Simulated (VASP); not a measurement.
These are LDA (Ceperley-Alder, Perdew-Zunger) with spin-orbit coupling, VASP's LDA PAW potentials (set 64) (plane waves; VASP 6.6.1) values and carry that method's errors.

A VASP calculation is set up with these files.

### KPOINTS
```
Automatic mesh
0
Gamma
10 10 10
0 0 0
```

### POSCAR
```
ScAl3
1
   -1.9752697105     1.9752697105     4.3432277776
    1.9752697105    -1.9752697105     4.3432277776
    1.9752697105     1.9752697105    -4.3432277776
Sc Al
1 3
Direct
  0.0000000000   0.0000000000   0.0000000000
  0.7500000000   0.2500000000   0.5000000000
  0.2500000000   0.7500000000   0.5000000000
  0.5000000000   0.5000000000   0.0000000000
```

### INCAR
```
# general
SYSTEM    =ScAl3
PREC      =Accurate
ENCUT     =400   # plane-wave cut-off (eV)
LREAL     =F   # projection in real space or not
LASPH     =T

# electronic loop
EDIFF     =1E-6   # SCF stop (eV)
NELM      =100   # most electronic steps
ALGO      =Normal   # blocked Davidson
LMAXMIX   =4   # l cut-off of mixed one-centre charges

# smearing
ISMEAR    =0   # Gaussian
SIGMA     =0.05

# functional
GGA_COMPAT=F

# spin
MAGMOM    =0 0 0 0 0 0 0 0 0 0 0 0
LSORBIT   =T

# output
LWAVE     =F
LCHARG    =F
```

File KPOINTS_OPT:
```
k-points along high-symmetry lines
5
Line-mode
Reciprocal
  0.000000   0.000000   0.000000 ! GAMMA
  0.000000   0.000000   0.500000 ! X

  0.000000   0.000000   0.500000 ! X
  0.250000   0.250000   0.250000 ! P

  0.250000   0.250000   0.250000 ! P
  0.000000   0.500000   0.000000 ! N

  0.000000   0.500000   0.000000 ! N
  0.000000   0.000000   0.000000 ! GAMMA

  0.000000   0.000000   0.000000 ! GAMMA
  0.500000   0.500000  -0.500000 ! M

  0.500000   0.500000  -0.500000 ! M
  0.301769   0.698231  -0.301769 ! S

 -0.301769   0.301769   0.301769 ! S_0
  0.000000   0.000000   0.000000 ! GAMMA

  0.000000   0.000000   0.500000 ! X
 -0.103537   0.103537   0.500000 ! R

  0.500000   0.500000  -0.103537 ! G
  0.500000   0.500000  -0.500000 ! M
```

POTCAR, in this order: Sc_sv Al (LDA.64 set). Program: vasp_ncl.

What VASP printed:

OSZICAR:
```
       N       E                     dE             d eps       ncg     rms          rms(c)
DAV:   1     0.159759999862E+03    0.15976E+03   -0.70072E+03  6024   0.107E+03
DAV:   2    -0.102302278629E+02   -0.16999E+03   -0.16696E+03  7472   0.451E+02
DAV:   3    -0.215519835437E+02   -0.11322E+02   -0.10547E+02  9748   0.107E+02
DAV:   4    -0.219463653654E+02   -0.39438E+00   -0.38989E+00  9616   0.174E+01
DAV:   5    -0.219505532737E+02   -0.41879E-02   -0.41793E-02  9536   0.247E+00    0.869E+00
DAV:   6    -0.209500522898E+02    0.10005E+01   -0.47728E+00  9220   0.275E+01    0.299E+00
DAV:   7    -0.209015350809E+02    0.48517E-01   -0.14272E-01  9452   0.410E+00    0.179E+00
DAV:   8    -0.208742654722E+02    0.27270E-01   -0.32828E-02  9704   0.171E+00    0.235E-01
DAV:   9    -0.208739456164E+02    0.31986E-03   -0.27353E-03  9336   0.684E-01    0.138E-01
DAV:  10    -0.208738564346E+02    0.89182E-04   -0.20049E-04  9700   0.177E-01    0.821E-02
DAV:  11    -0.208738516120E+02    0.48226E-05   -0.17495E-05  9736   0.397E-02    0.312E-02
DAV:  12    -0.208738511320E+02    0.48003E-06   -0.13232E-05  8940   0.425E-02    0.101E-02
DAV:  13    -0.208738504475E+02    0.68452E-06   -0.28960E-06  6884   0.257E-02
   1 F= -.20873850E+02 E0= -.20872601E+02  d E =-.249889E-02  mag=     0.0000    -0.0000    -0.0000
       N       E                     dE             ncg
```

File OUTCAR:
```
------------------------ aborting loop because EDIFF is reached ----------------------------------------
  FORCE on cell =-STRESS in cart. coord.  units (eV):
  Direction    XX          YY          ZZ          XY          YZ          ZX
  --------------------------------------------------------------------------------------
  Total        0.0145726      0.0145726     -0.0407970      0.0000000      0.0000000      0.0000000
  in kB        0.3444460      0.3444460     -0.9643016      0.0000000      0.0000000      0.0000000
  external PRESSURE =      -0.0918032 kB  Pullay stress =       0.0000000 kB
  volume of cell :       67.78
      direct lattice vectors                 reciprocal lattice vectors
    -1.975269711  1.975269711  4.343227778     0.000000000  0.253129989  0.115121754
     1.975269711 -1.975269711  4.343227778     0.253129989  0.000000000  0.115121754
     1.975269711  1.975269711 -4.343227778     0.253129989  0.253129989  0.000000000
 POSITION                                       TOTAL-FORCE (eV/Angst)
 -----------------------------------------------------------------------------------
      0.00000      0.00000      0.00000        -0.000000      0.000000      0.000000
      0.00000      1.97527      2.17161         0.000000     -0.000000     -0.000000
      1.97527      0.00000      2.17161         0.000000      0.000000     -0.000000
      0.00000      0.00000      4.34323        -0.000000      0.000000      0.000000
 -----------------------------------------------------------------------------------
    total drift:                               -0.000000      0.000000      0.000000
  FREE ENERGIE OF THE ION-ELECTRON SYSTEM (eV)
  ---------------------------------------------------
  free  energy   TOTEN  =       -20.8738504475 eV

  energy  without entropy=      -20.8713515526  energy(sigma->0) =      -20.87260100

 Ion:    1  E_soc:     -0.0076608

 Ion:    2  E_soc:     -0.0001377

 Ion:    3  E_soc:     -0.0001377

 Ion:    4  E_soc:     -0.0001199
```
(Selected blocks of OUTCAR.)

The structure comes from a computed database's ScAl3 entry (I4/mmm); how it stands against other phases isn't given here. It was relaxed first, which changed the volume by -5 %.
